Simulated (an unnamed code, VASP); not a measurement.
## Cross-check of Pt8C (C/Pt(111)) between VASP and the unnamed code

One calculation is typed for both programs; each brings its own data sets. How far apart do they land? Of the first pair: The structure shown is the start of the unnamed-code relaxation below; VASP solves that cell, so the two are compared at the walk's first step.

Program: the unnamed code. Level of theory: plane waves, with VASP 6.6.1 beside it; PBE. Results are calculated unless marked as measured.

**1. Set-up**

The cell holds 18 atoms: 16 Pt and 2 C. Cell: a = 5.544 Å, b = 5.544 Å, c = 26.391 Å, α = 90.0°, β = 90.0°, γ = 60.0°. Vacuum lies along c.

**2. The unnamed code: relaxation, PBE**

The unnamed code runs on its PAW soft_1 files.

The two programs are compared at the cell with which this relaxation starts, whose forces are those of its first step.

File input.yaml:

```yaml
crystal:
  lattice:
    - [5.5437171645, 1.0e-10, 0.0]
    - [2.7718585822, 4.8009998959, 0.0]
    - [0.0, 0.0, 26.3905219343]
  atoms:
    - { symbol: Pt, position: [0.0, 0.0, 0.3410315272] }
    - { symbol: Pt, position: [0.1666666667, 0.1666666667, 0.4267900833] }
    - { symbol: Pt, position: [0.3333333333, 0.3333333333, 0.5141881274] }
    - { symbol: Pt, position: [0.0, 0.0, 0.6026750898] }
    - { symbol: Pt, position: [0.0, 0.5, 0.3410315272] }
    - { symbol: Pt, position: [0.1666666667, 0.6666666667, 0.4267900833] }
    - { symbol: Pt, position: [0.3333333333, 0.8333333333, 0.5141881274] }
    - { symbol: Pt, position: [0.0, 0.5, 0.6026750898] }
    - { symbol: Pt, position: [0.5, 0.0, 0.3410315272] }
    - { symbol: Pt, position: [0.6666666667, 0.1666666667, 0.4267900833] }
    - { symbol: Pt, position: [0.8333333333, 0.3333333333, 0.5141881274] }
    - { symbol: Pt, position: [0.5, 0.0, 0.6026750898] }
    - { symbol: Pt, position: [0.5, 0.5, 0.3410315272] }
    - { symbol: Pt, position: [0.6666666667, 0.6666666667, 0.4267900833] }
    - { symbol: Pt, position: [0.8333333333, 0.8333333333, 0.5141881274] }
    - { symbol: Pt, position: [0.5, 0.5, 0.6026750898] }
    - { symbol: C, position: [0.1666666667, 0.1666666667, 0.6589684728] }
    - { symbol: C, position: [0.6666666667, 0.1666666667, 0.6589684728] }
kpoints:
  mp_grid: { grid: [6, 6, 1] }
hamiltonian:
  xc: pbe
  pseudopotentials: { kind: paw, paw: { folder: soft_1 } }
scf:
  occupations: { method: fermi_dirac, width: 0.1 }
  convergence: { dr2_threshold: 1.0e-08 }
efield:
  axis: 3
  dipole_correction: true
  ramp_position: 0.97
  ramp_width: 0.06
relax:
  f_tol: 0.02
  max_steps: 60
  constraints: [{ sites: [0, 1, 4, 5, 8, 9, 12, 13] }]
output:
  dos: { projected: true, e_range: [-8, 4] }
  write_potential: true
  write_density: true
  volumetric_format: npy
  elf: true
```

The run is started by

```bash
dft run input.yaml --threads 4 --pin off --max-ram 16384MiB --backend cpu --events-out ev --progress --plain --runs-dir out
```

Numbers of over 12 decimals in the logs are rounded to 6 here.

Log:

```text
Engine: dft, aarch64-unknown-linux-gnu
Pseudopotentials: kind: paw
Pseudopotential: Pt, paw, valence charge 18, recommended cutoff 420 eV (normal), soft_1/Pt.paw
Pseudopotential: C, paw, valence charge 4, recommended cutoff 420 eV (normal), soft_1/C.paw
Functional definition: PBE
  parameter kappa = 0.804
  parameter beta = 0.066725
  exchange = pbe_x(kappa = kappa, mu = beta*pi^2/3)
  correlation = pbe_c(beta = beta)
Crystal: 18 atoms, lattice volume = 702.394 Å³
Basis set: ecut = 420 eV, 13781 PW (Γ), exchange–correlation on 80×80×360 points (8 copies of the dense FFT grid, shifted against one another)
Bands: 178, of which v1, the nominal top of the filled ones, is band 148 counted from 1 (147 counted from 0)
Symmetry: 4 space group operations
Space group: Pm (ITA 6), of the structure as read, at distance tolerance 8.9e-5 Å
k-points: 13 of 36 (time reversal used)
Non-local potential: Pt, projectors of the file, l = 0: 3, l = 1: 2, l = 2: 2, l = 3: 1
Non-local potential: C, projectors of the file, l = 0: 2, l = 1: 2, l = 2: 1
PAW form: soft (Blöchl's): semilocal exchange-correlation on the pseudo side does not see the compensation charge
PAW one-centre angular grid: Pt, 590 points (default); XC on 64 Gauss nodes
PAW one-centre angular grid: C, 110 points (default); XC on 64 Gauss nodes
Initial density: superposition of atomic densities (neutral atoms: chi_scale 0, normalization atom)
Initial wavefunctions: pseudopotential atomic-orbital guess
Functional: x = pbe(κ = 0.804, μ = 0.219515), c = pbe(β = 0.066725)
SCF iter   1: F=—  HF=-200897.155054 eV  |F-HF|=—  |Δ(HF+E_count)|=         —  Δρ=7.09e-2  dr2=7.46e1  ethr=3.10e-3  p=0.000 e·Å  D=1.91e-7 V/Å  ΔV_dip=-0.00 eV  dr2_dipole=3.34e0  V_vac-E_F(+/−)=4.68/4.68 eV  ⟨swp⟩=7.3  Hψ=9291  notcnv=0  defer=75
efield: sawtooth ramp at fractional position 0.9700 (set: `efield.ramp_position`, or a place that a band, a saddle search or an elastic batch's reference lends), width 0.0600; the density the first Hamiltonian is built on has a dipole p = 0.000 e·Å; the dipole correction subtracts the counter field D = 1.91e-7 V/Å, which shifts the + side's vacuum level by -0.00 eV against the − side's; the planar-averaged density in the ramp window peaks in size at 7.3e-6 e/Å³
preconditioner: auto → LDOS  [metal: Δε(μ)=0.011 eV  Ē_g=7.168 eV  σ=0.100 eV  W_gap=0.03  n_scr=150 (ndim 8)  ℏωp=18.2 eV  f_vac=0.580  D(μ)=23.17/eV (n_scr^D=164)  β→1.0]
SCF iter   2: F=—  HF=-200896.528526 eV  |F-HF|=—  |Δ(HF+E_count)|=   6.27e-1  Δρ=6.68e-2  dr2=8.55e1  ethr=3.10e-3  p=-0.368 e·Å  D=-9.49e-2 V/Å  ΔV_dip=2.51 eV  dr2_dipole=2.25e1  V_vac-E_F(+/−)=8.29/5.78 eV  ⟨swp⟩=4.0  Hψ=6172  notcnv=0  defer=134
SCF iter   3: F=—  HF=-200888.073029 eV  |F-HF|=—  |Δ(HF+E_count)|=    8.46e0  Δρ=8.18e-3  dr2=1.44e0  ethr=3.10e-3  p=-0.069 e·Å  D=-1.78e-2 V/Å  ΔV_dip=0.47 eV  dr2_dipole=2.06e-1  V_vac-E_F(+/−)=6.17/5.70 eV  ⟨swp⟩=3.0  Hψ=4660  notcnv=0  defer=161
SCF iter   4: F=—  HF=-200887.949095 eV  |F-HF|=—  |Δ(HF+E_count)|=   1.24e-1  Δρ=2.78e-3  dr2=2.61e-1  ethr=4.86e-4  p=-0.115 e·Å  D=-2.97e-2 V/Å  ΔV_dip=0.78 eV  dr2_dipole=3.10e-4  V_vac-E_F(+/−)=6.40/5.61 eV  ⟨swp⟩=2.2  Hψ=3787  notcnv=0  defer=152
SCF iter   5: F=—  HF=-200887.941852 eV  |F-HF|=—  |Δ(HF+E_count)|=   7.24e-3  Δρ=1.60e-3  dr2=5.71e-2  ethr=8.83e-5  p=-0.102 e·Å  D=-2.62e-2 V/Å  ΔV_dip=0.69 eV  dr2_dipole=1.09e-3  V_vac-E_F(+/−)=6.41/5.71 eV  ⟨swp⟩=2.0  Hψ=3131  notcnv=0  defer=152
SCF iter   6: F=—  HF=-200887.936919 eV  |F-HF|=—  |Δ(HF+E_count)|=   4.93e-3  Δρ=8.08e-4  dr2=1.72e-2  ethr=1.93e-5  p=-0.105 e·Å  D=-2.69e-2 V/Å  ΔV_dip=0.71 eV  dr2_dipole=1.68e-3  V_vac-E_F(+/−)=6.40/5.69 eV  ⟨swp⟩=2.0  Hψ=3156  notcnv=0  defer=152
SCF iter   7: F=—  HF=-200887.936115 eV  |F-HF|=—  |Δ(HF+E_count)|=   8.03e-4  Δρ=3.29e-4  dr2=3.24e-3  ethr=5.81e-6  p=-0.101 e·Å  D=-2.61e-2 V/Å  ΔV_dip=0.69 eV  dr2_dipole=6.21e-5  V_vac-E_F(+/−)=6.39/5.71 eV  ⟨swp⟩=2.1  Hψ=3233  notcnv=0  defer=152
SCF iter   8: F=—  HF=-200887.935864 eV  |F-HF|=—  |Δ(HF+E_count)|=   2.51e-4  Δρ=1.58e-4  dr2=3.24e-4  ethr=1.10e-6  p=-0.101 e·Å  D=-2.59e-2 V/Å  ΔV_dip=0.68 eV  dr2_dipole=3.26e-6  V_vac-E_F(+/−)=6.39/5.71 eV  ⟨swp⟩=2.1  Hψ=3148  notcnv=0  defer=152
SCF iter   9: F=—  HF=-200887.935859 eV  |F-HF|=—  |Δ(HF+E_count)|=   5.17e-6  Δρ=5.67e-5  dr2=7.29e-5  ethr=1.09e-7  p=-0.102 e·Å  D=-2.62e-2 V/Å  ΔV_dip=0.69 eV  dr2_dipole=3.53e-6  V_vac-E_F(+/−)=6.40/5.71 eV  ⟨swp⟩=2.4  Hψ=3738  notcnv=0  defer=152
SCF iter  10: F=—  HF=-200887.935925 eV  |F-HF|=—  |Δ(HF+E_count)|=   6.57e-5  Δρ=2.87e-5  dr2=1.32e-5  ethr=2.46e-8  p=-0.102 e·Å  D=-2.62e-2 V/Å  ΔV_dip=0.69 eV  dr2_dipole=3.30e-8  V_vac-E_F(+/−)=6.40/5.70 eV  ⟨swp⟩=2.0  Hψ=3090  notcnv=0  defer=152
[...]
atom  16  Pt    -0.00000000     0.00074788    -0.00180504
  atom  17  C      0.00000000    -0.00182160     0.00049306
  atom  18  C      0.00000000    -0.00182160     0.00049306
  max |Σ_I F_I| component: 2.91e-5 eV/Å
--- Band table (eV; the first three rows and the last of 13) ---
  k-point 0: bands = [... 144 lower, 4.8046, 4.8141, 4.8315, 4.9265, 4.9355, 4.9409, 5.1763, 5.1787, ... 26 higher]
  k-point 1: bands = [... 144 lower, 4.5244, 4.5480, 4.6779, 4.7784, 4.7981, 4.8053, 4.8244, 4.8884, ... 26 higher]
  k-point 2: bands = [... 144 lower, 4.1307, 4.3381, 4.3972, 4.4819, 4.5711, 4.6517, 4.7225, 4.7236, ... 26 higher]
  k-point 12: bands = [... 144 lower, 4.1387, 4.1941, 4.2738, 4.3992, 4.5469, 4.5544, 4.6426, 4.9733, ... 26 higher]
--- Relaxed structure (9 steps of the walk, 9 accepted, 0 SCFs on fresh bases) ---
  F+E_penalty+E_count = -200889.62314962 eV   max|allowed force component| = 1.822e-3 eV/Å
  atoms:
    - { symbol: Pt, position: [-4.240435163588617e-18, 0, 0.341032] }
    - { symbol: Pt, position: [0.16666666665, 0.166667, 0.426790] }
    - { symbol: Pt, position: [0.338792, 0.322416, 0.513776] }
    - { symbol: Pt, position: [0.022151, -0.044303, 0.611948] }
    - { symbol: Pt, position: [0.0, 0.500000, 0.341032] }
    - { symbol: Pt, position: [0.166667, 0.666667, 0.426790] }
    - { symbol: Pt, position: [0.338330, 0.823339, 0.517487] }
    - { symbol: Pt, position: [0.016953, 0.466094, 0.604969] }
    - { symbol: Pt, position: [0.5, 0.0, 0.341032] }
    - { symbol: Pt, position: [0.66666666665, 0.1666666667, 0.426790] }
    - { symbol: Pt, position: [0.838792, 0.322416, 0.513776] }
    - { symbol: Pt, position: [0.522151, -0.044303, 0.611948] }
    - { symbol: Pt, position: [0.5, 0.500000, 0.341032] }
    - { symbol: Pt, position: [0.66666666665, 0.666667, 0.426790] }
    - { symbol: Pt, position: [0.838330, 0.823339, 0.517487] }
    - { symbol: Pt, position: [0.516953, 0.466094, 0.604969] }
    - { symbol: C, position: [0.168110, 0.163780, 0.650453] }
    - { symbol: C, position: [0.668110, 0.163780, 0.650453] }
```

The job ended after 9.2 min (4 threads of Arm Neoverse V1, shared host; peak memory 3.4 GiB).

In the SCF lines HF is the Harris–Foulkes energy and dr2 the Hartree energy of the density residual, in eV; the loop may stop once dr2 is under the threshold and the program's other checks hold. Hψ counts applications of the Hamiltonian.

(Continued in part 2 of 3.)

[Lines on the potential files, build, host, timing and source positions are cut from VASP's logs without a mark.]

[Logs are printed without paths, hosts, clocks, repeated set-up lines and the standing remarks that a program may print on its own settings, such as how far it seeks lower states.]

[Hosts, paths, dates, database ids (printed as entryN), source tags and the programs' standing remarks are cut or masked in the printed files.]

[VASP runs that did not converge can be left out without a line of their own.]
